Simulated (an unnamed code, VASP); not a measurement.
## One calculation of SnTeS, two programs

```
CELL_PARAMETERS angstrom
3.59095 0.00000 0.00000
-1.79548 3.10986 0.00000
0.00000 0.00000 32.00000
ATOMIC_POSITIONS crystal
Sn 0.00000 0.00000 0.50969
S 0.33333 0.66667 0.55809
Te 0.33333 0.66667 0.43222
```

The cell was built by a generator and needn't be a form met in nature.

Alike in both runs: functional PBE; dispersion D3(BJ); k mesh 6 × 6 × 1; occupations gaussian, width 0.1 eV; no spin polarisation.

The unnamed code relaxed the structure, and its values are those at the end. VASP's run is a single point on that final structure, the one shown.

|  | VASP | unnamed code |
| --- | --- | --- |
| version | VASP 6.6.1 | unnamed code |
| potentials or method | VASP PAW PBE potentials, release 64 (Sn_d, S, Te) | scalar-relativistic, plane waves, PAW |
| plane-wave cutoff (eV) | 520 | 420 |
| valence electrons in the cell | 26 | 36 |

```tsv
	VASP	unnamed code	unnamed code less VASP
gap on the k mesh at the Fermi level (eV)	none	none	-
rms of the force components (eV/Å)	0.006	0.007	+0.0008
work function, face that differs most (eV)	5.59	5.61	+0.024
```

A gap of «none» marks a metal or a gap that the smearing closes. The functional is the same, so the differences come from potentials, cutoffs and numerics. The two sets of potentials don't hold the same shells in valence.

The runs have no spin-orbit coupling, so splittings on Te are missing.
